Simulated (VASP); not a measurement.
Level of theory: PBEsol GGA, VASP's PBE PAW potentials (set 64) (plane waves; VASP 6.6.1).

VASP ran on this input.

**POSCAR**
```
Ag3Al
1
    0.0363513245     4.0664638444     3.9295172758
    4.0664638444     0.0363513245     3.9295172758
    2.0514075845     2.0514075845     0.0000000000
Al Ag
1 3
Direct
  0.0000000000   0.0000000000   0.0000000000
  0.0000000000   0.5000000000   0.0000000000
  0.5000000000   0.0000000000   0.0000000000
  0.5000000000   0.5000000000   0.0000000000
```

### INCAR
```
SYSTEM = Ag3Al
PREC = Accurate; ENCUT = 400; LREAL = .False.
LASPH = .True.; ICHARG = 11
EDIFF = 1E-7; NELM = 100; ALGO = Normal
LMAXMIX = 4
ISMEAR = 0; SIGMA = 0.05
GGA = PS
LWAVE = .False.; LCHARG = .False.; LORBIT = 11
```

### KPOINTS
```
k-points along high-symmetry lines
8
Line-mode
Reciprocal
  0.000000   0.000000   0.000000 ! GAMMA
 -0.500000  -0.500000   0.000000 ! Y

 -0.500000  -0.500000   0.000000 ! Y
 -0.625000  -0.375000   0.000000 ! C_0

 -0.375000   0.375000   0.000000 ! SIGMA_0
  0.000000   0.000000   0.000000 ! GAMMA

  0.000000   0.000000   0.000000 ! GAMMA
  0.500000   0.500000   0.500000 ! Z

  0.500000   0.500000   0.500000 ! Z
  0.125000   0.875000   0.500000 ! A_0

 -0.125000   0.125000   0.500000 ! E_0
  0.000000   0.000000   0.500000 ! T

  0.000000   0.000000   0.500000 ! T
 -0.500000  -0.500000   0.000000 ! Y

  0.000000   0.000000   0.000000 ! GAMMA
 -0.500000   0.000000   0.000000 ! S

 -0.500000   0.000000   0.000000 ! S
  0.000000   0.500000   0.500000 ! R

  0.000000   0.500000   0.500000 ! R
  0.500000   0.500000   0.500000 ! Z

  0.500000   0.500000   0.500000 ! Z
  0.000000   0.000000   0.500000 ! T
```

POTCAR, in this order: Al Ag (PBE.64 set). Program: vasp_std. Read from the step before: CHGCAR.

Output of the run:

### OSZICAR
```
       N       E                     dE             d eps       ncg     rms          rms(c)
DAV:   1     0.180029917240E+03    0.18003E+03   -0.15751E+04  3888   0.126E+03
DAV:   2    -0.100634362529E+02   -0.19009E+03   -0.18283E+03  4124   0.293E+02
DAV:   3    -0.135957688515E+02   -0.35323E+01   -0.35107E+01  4394   0.438E+01
DAV:   4    -0.136158898379E+02   -0.20121E-01   -0.20119E-01  4310   0.331E+00
DAV:   5    -0.136161214710E+02   -0.23163E-03   -0.23163E-03  4574   0.384E-01
DAV:   6    -0.136161258603E+02   -0.43893E-05   -0.43892E-05  4460   0.510E-02
DAV:   7    -0.136161259610E+02   -0.10065E-06   -0.10063E-06  4604   0.803E-03
DAV:   8    -0.136161259625E+02   -0.15943E-08   -0.20613E-08  2998   0.120E-03
   1 F= -.13616126E+02 E0= -.13615513E+02  d E =-.122522E-02
```

File OUTCAR:
```
 val. band max:        8.7723980584   @ k =   0.1250   0.8750   0.5000

 cond. band min:       8.8137455414   @ k =   0.0000   0.5000   0.5000



 k-point     1 :       0.0000    0.0000    0.0000
  band No.  band energies     occupation
      1      -0.5096      2.00000
      2       1.7860      2.00000
      3       2.2482      2.00000
      4       2.4259      2.00000
      5       2.5614      2.00000
      6       3.4973      2.00000
      7       3.7043      2.00000
      8       3.8508      2.00000
      9       4.1661      2.00000
     10       4.2577      2.00000
     11       4.5254      2.00000
     12       4.9100      2.00000
     13       4.9202      2.00000
     14       5.6572      2.00000
     15       5.6606      2.00000
     16       5.8364      2.00000
     17       6.6175      2.00000
     18       6.9738      2.00000
     19       9.7096      0.00000
     20       9.9526      0.00000
     21      11.1213      0.00000
     22      14.2981      0.00000

 k-point     2 :      -0.0714   -0.0714    0.0000
  band No.  band energies     occupation
      1      -0.4568      2.00000
      2       1.8143      2.00000
      3       2.2609      2.00000
      4       2.4426      2.00000
      5       2.5722      2.00000
      6       3.5196      2.00000
      7       3.6970      2.00000
      8       3.8711      2.00000
      9       4.1415      2.00000
     10       4.2544      2.00000
     11       4.4671      2.00000
     12       4.8688      2.00000
     13       4.9209      2.00000
     14       5.5469      2.00000
     15       5.6374      2.00000
     16       5.7991      2.00000
     17       6.7350      2.00000
     18       6.8313      2.00000
     19       9.3325      0.00000
     20      10.1871      0.00000
     21      11.2355      0.00000
     22      14.7574      0.00000

 k-point     3 :      -0.1429   -0.1429    0.0000
  band No.  band energies     occupation
      1      -0.3001      2.00000
      2       1.8972      2.00000
...
```

This is a metal: the number of filled bands changes along the path. The lines "val. band max" and "cond. band min" only give the highest filled and lowest empty levels among the sampled k-points, and the space between them is no band gap.

The density is held fixed in this step, so its total energy and stress have no physical meaning.

The structure was generated: Ag3Al was put into an ordered model structure (Cmmm), which need not be its known phase. It was relaxed first.
